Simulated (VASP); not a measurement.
Computed with PBEsol GGA, VASP's PBE PAW potentials (set 64) (plane waves; VASP).

VASP ran on this input.

**INCAR**
```
! general
SYSTEM  = SnS2
PREC    = Accurate
ENCUT   = 400
LREAL   = F   ! projection in real space or not
LASPH   = T

! electronic loop
EDIFF   = 1E-6
NELM    = 100
ALGO    = Normal   ! blocked Davidson
LMAXMIX = 4

! smearing
ISMEAR  = 0
SIGMA   = 0.05

! functional
GGA     = PS   ! PBEsol

! ions
IBRION  = 2
NSW     = 60   ! most ionic steps
ISIF    = 3
EDIFFG  = -0.01

! output
LWAVE   = F
LCHARG  = F
```

**POSCAR**
```
SnS2
1
    1.8255565787    -3.1619570227     0.0000000000
    1.8255565787     3.1619570227    -0.0000000000
    0.0000000000    -0.0000000000     6.0440694758
Sn S
1 2
Direct
  0.0000000000   0.0000000000   1.0000000000
  0.3333330000   0.6666670000   0.2437935653
  0.6666670000   0.3333330000   0.7562064347
```

**KPOINTS**
```
Regular mesh
0
G
  8 8 4
0 0 0
```

POTCAR, in this order: Sn_d S (PBE.64 set). Program: vasp_std.

Output

### OSZICAR
```
       N       E                     dE             d eps       ncg     rms          rms(c)
DAV:   1     0.180648891884E+03    0.18065E+03   -0.11111E+04  1190   0.153E+03
DAV:   2     0.407954958578E+01   -0.17657E+03   -0.17382E+03  1330   0.357E+02
DAV:   3    -0.142022950938E+02   -0.18282E+02   -0.17741E+02  1520   0.113E+02
DAV:   4    -0.147156439870E+02   -0.51335E+00   -0.51298E+00  1561   0.210E+01
DAV:   5    -0.147294922427E+02   -0.13848E-01   -0.13847E-01  1850   0.323E+00    0.849E+00
DAV:   6    -0.143084904777E+02    0.42100E+00   -0.99376E-01  1816   0.122E+01    0.593E+00
DAV:   7    -0.142742733798E+02    0.34217E-01   -0.26996E-01  1578   0.404E+00    0.153E+00
DAV:   8    -0.142713990666E+02    0.28743E-02   -0.27844E-02  1607   0.181E+00    0.610E-01
DAV:   9    -0.142713873374E+02    0.11729E-04   -0.19496E-03  1542   0.362E-01    0.128E-01
DAV:  10    -0.142713887531E+02   -0.14158E-05   -0.25587E-04  1696   0.121E-01    0.739E-02
DAV:  11    -0.142714129273E+02   -0.24174E-04   -0.45455E-05  1430   0.436E-02    0.126E-02
DAV:  12    -0.142714140914E+02   -0.11641E-05   -0.19960E-06  1412   0.116E-02    0.117E-02
DAV:  13    -0.142714152958E+02   -0.12044E-05   -0.21954E-06  1146   0.121E-02    0.206E-03
DAV:  14    -0.142714152927E+02    0.30923E-08   -0.14161E-07   872   0.326E-03
   1 F= -.14271415E+02 E0= -.14271415E+02  d E =-.142714E+02
```

OUTCAR:
```
------------------------ aborting loop because EDIFF is reached ----------------------------------------
  FORCE on cell =-STRESS in cart. coord.  units (eV):
  Direction    XX          YY          ZZ          XY          YZ          ZX
  --------------------------------------------------------------------------------------
  Total       -0.0147668     -0.0147668      0.0091988      0.0000000      0.0000000      0.0000000
  in kB       -0.3390675     -0.3390675      0.2112186      0.0000000      0.0000000      0.0000000
  external PRESSURE =      -0.1556388 kB  Pullay stress =       0.0000000 kB
  volume of cell :       69.78
      direct lattice vectors                 reciprocal lattice vectors
     1.825556579 -3.161957023  0.000000000     0.273889074 -0.158129917  0.000000000
     1.825556579  3.161957023  0.000000000     0.273889074  0.158129917  0.000000000
     0.000000000  0.000000000  6.044069476     0.000000000  0.000000000  0.165451440
  FREE ENERGIE OF THE ION-ELECTRON SYSTEM (eV)
  ---------------------------------------------------
  free  energy   TOTEN  =       -14.2714152927 eV

  energy  without entropy=      -14.2714152927  energy(sigma->0) =      -14.27141529

 reached required accuracy - stopping structural energy minimisation
```
(Selected blocks of OUTCAR.)

Without a dispersion term in the relaxation, distances and binding between the weakly bound layers, chains or molecules are unreliable, and so is what depends on them.

The compound is SnS2 in the 1T layered structure. It was relaxed first. The start is the result of an earlier pass.
